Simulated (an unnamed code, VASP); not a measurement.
One calculation of B16HN16O, two programs

```
B N O H
1.0
    10.04000    0.00000    0.00000
    -5.02000    8.69490    0.00000
     0.00000    0.00000   12.00000
B N O H
16 16 1 1
Cartesian
  0.0119 0.0141 0.9645
  -1.2236 2.1864 0.9957
  -2.4949 4.3846 1.0040
  -3.7556 6.5382 0.9602
  2.5244 0.0184 0.9688
  1.2734 2.1898 0.9131
  0.0135 4.3669 0.9009
  -1.2419 6.5441 0.9211
  5.0390 0.0155 1.0153
  3.7797 2.1990 1.0027
  2.5201 4.3622 0.8932
  1.2630 6.5378 0.8978
  7.5190 0.0132 1.0068
  6.2673 2.1885 1.4696
  5.0187 4.3478 0.9990
  3.7705 6.5343 0.9099
  1.2646 0.7408 0.9486
  0.0162 2.9142 0.9101
  -1.2426 5.0938 0.9187
  -2.5003 7.2620 0.9505
  3.7741 0.7405 1.0174
  2.5185 2.9148 0.9041
  1.2627 5.0871 0.8836
  0.0094 7.2608 0.9156
  6.2826 0.7187 1.1166
  5.0097 2.9232 1.0858
  3.7716 5.0890 0.9027
  2.5185 7.2593 0.9053
  8.7944 0.7430 1.0150
  7.5621 2.9264 1.0614
  6.2864 5.0874 0.9993
  5.0286 7.2615 0.9446
  6.4781 2.4187 2.9886
  7.1632 1.8104 3.3194
```

Alike in both runs: functional PBE; k mesh 1 × 1 × 1; occupations gaussian, width 0.02 eV; collinear spin.

The unnamed code relaxed the structure, and its values are those at the end. VASP's run is a single point on that final structure, the one shown.

```csv
,VASP,unnamed code
version,VASP 6.6.1,unnamed code
potentials or method,"VASP PAW PBE potentials, release 64 (B, N, O, H)","scalar-relativistic, plane waves, PAW"
plane-wave cutoff (eV),520,420
valence electrons in the cell,135,135
```

VASP gave:

```
gap on the k mesh at the Fermi level (eV)                     : 0.36
rms of the force components (eV/Å)                            : 0.016
net moment per atom (μB)                                      : 0.03
size of the moment on the site where the two differ most (μB) : 0.28
```

**Question.** What did the unnamed code give for the same quantities?

**Answer.** gap on the k mesh at the Fermi level (eV): 0.36; rms of the force components (eV/Å): 0.003; net moment per atom (μB): 0.03; size of the moment on the site where the two differ most (μB): 0.12.

Site moments also hang on the region over which each program counts them. With one functional, cell and mesh, what is left measures potentials, basis and numerics. The unnamed code warned: «xc_potential_rough_in_thin_density».

As with any semilocal functional, this PBE gap is likely too small.

How long it took:

|  | unnamed code | VASP |
| --- | --- | --- |
| wall time | 110 s | not given |
| run on | 2 threads | 1 core |
| processor | not recorded | Intel Xeon 6975P-C (Granite Rapids) |
| launch command | `dft run input.yaml --threads 2 --pin off --max-ram 5120MiB --backend cpu --events-out ev --progress --plain --runs-dir out` | `mpirun -np 1 vasp_gam > vasp.out` |

Each time is that of a single run on a shared host, so it is rough. The unnamed code's time covers its whole relaxation, of 12 steps. The unnamed code was a development build.
